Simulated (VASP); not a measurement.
These are optB88-vdW, VASP's PBE PAW potentials (set 64) (plane waves; VASP 6.6.1) values and carry that method's errors.

VASP input:

### KPOINTS
```
kpoints
0
Gamma
  10 10 10
0 0 0
```

### INCAR
```
# general
SYSTEM    =  Sn
PREC      =  Accurate
ENCUT     =  520
LREAL     =  F
LASPH     =  T   # aspherical one-centre terms

# electronic loop
EDIFF     =  1E-7   # SCF stop (eV)
NELM      =  100   # most electronic steps
ALGO      =  Normal   # blocked Davidson
LMAXMIX   =  4   # l cut-off of mixed one-centre charges

# smearing
ISMEAR    =  1
SIGMA     =  0.1   # width (eV)

# functional
GGA       =  BO
LUSE_VDW  =  T
AGGAC     =  0.0
PARAM1    =  0.1833333333
PARAM2    =  0.22

# ions
ISIF      =  2

# output
LWAVE     =  F
LCHARG    =  F
```

### POSCAR
```
Sn
1
    0.0000000000     3.2825764719     3.2825764719
    3.2825764719     0.0000000000     3.2825764719
    3.2825764719     3.2825764719     0.0000000000
Sn
2
Direct
  0.0000000000   0.0000000000   0.0000000000
  0.2500000000   0.2500000000   0.2500000000
```

POTCAR, in this order: Sn_d (PBE.64 set). Program: vasp_std.

What VASP printed:

### OSZICAR
```
       N       E                     dE             d eps       ncg     rms          rms(c)
DAV:   1     0.211555519155E+03    0.21156E+03   -0.15150E+04  1692   0.220E+03
DAV:   2     0.183058966841E+02   -0.19325E+03   -0.19109E+03  1692   0.437E+02
DAV:   3    -0.569620160621E+00   -0.18876E+02   -0.18712E+02  1932   0.146E+02
DAV:   4    -0.117462692877E+01   -0.60501E+00   -0.60391E+00  1894   0.282E+01
DAV:   5    -0.119964453337E+01   -0.25018E-01   -0.25016E-01  2334   0.527E+00    0.281E+00
DAV:   6    -0.114820838955E+01    0.51436E-01   -0.31342E-02  1788   0.198E+00    0.165E+00
DAV:   7    -0.112066303079E+01    0.27545E-01   -0.65402E-02  1888   0.226E+00    0.161E-01
DAV:   8    -0.112175378576E+01   -0.10908E-02   -0.36067E-03  1872   0.698E-01    0.560E-02
DAV:   9    -0.112193796730E+01   -0.18418E-03   -0.25580E-04  2106   0.127E-01    0.179E-02
DAV:  10    -0.112193415413E+01    0.38132E-05   -0.23025E-05  2070   0.520E-02    0.421E-03
DAV:  11    -0.112193538640E+01   -0.12323E-05   -0.25547E-06  1718   0.108E-02    0.187E-03
DAV:  12    -0.112193578121E+01   -0.39481E-06   -0.28493E-07  1614   0.567E-03    0.614E-04
DAV:  13    -0.112193576954E+01    0.11671E-07   -0.16684E-08   882   0.143E-03
   1 F= -.11219358E+01 E0= -.11217238E+01  d E =-.635907E-03
```

### OUTCAR
```
------------------------ aborting loop because EDIFF is reached ----------------------------------------
  FORCE on cell =-STRESS in cart. coord.  units (eV):
  Direction    XX          YY          ZZ          XY          YZ          ZX
  --------------------------------------------------------------------------------------
  Total        0.5338896      0.5338896      0.5338896      0.0000000     -0.0000000     -0.0000000
  in kB       12.0917035     12.0917035     12.0917035      0.0000000     -0.0000000     -0.0000000
  external PRESSURE =      12.0917035 kB  Pullay stress =       0.0000000 kB
  volume of cell :       70.74
      direct lattice vectors                 reciprocal lattice vectors
     0.000000000  3.282576472  3.282576472    -0.152319376  0.152319376  0.152319376
     3.282576472  0.000000000  3.282576472     0.152319376 -0.152319376  0.152319376
     3.282576472  3.282576472  0.000000000     0.152319376  0.152319376 -0.152319376
 POSITION                                       TOTAL-FORCE (eV/Angst)
 -----------------------------------------------------------------------------------
      0.00000      0.00000      0.00000        -0.000000     -0.000000     -0.000000
      1.64129      1.64129      1.64129         0.000000      0.000000      0.000000
 -----------------------------------------------------------------------------------
    total drift:                                0.000000      0.000000      0.000000
  FREE ENERGIE OF THE ION-ELECTRON SYSTEM (eV)
  ---------------------------------------------------
  free  energy   TOTEN  =        -1.1219357695 eV

  energy  without entropy=       -1.1212998626  energy(sigma->0) =       -1.12172380
```
(Selected blocks of OUTCAR.)

The compound is Sn in the diamond structure, grey tin, stable below 13 °C. This cell is one point of a volume scan, at 0.97 of the reference volume.
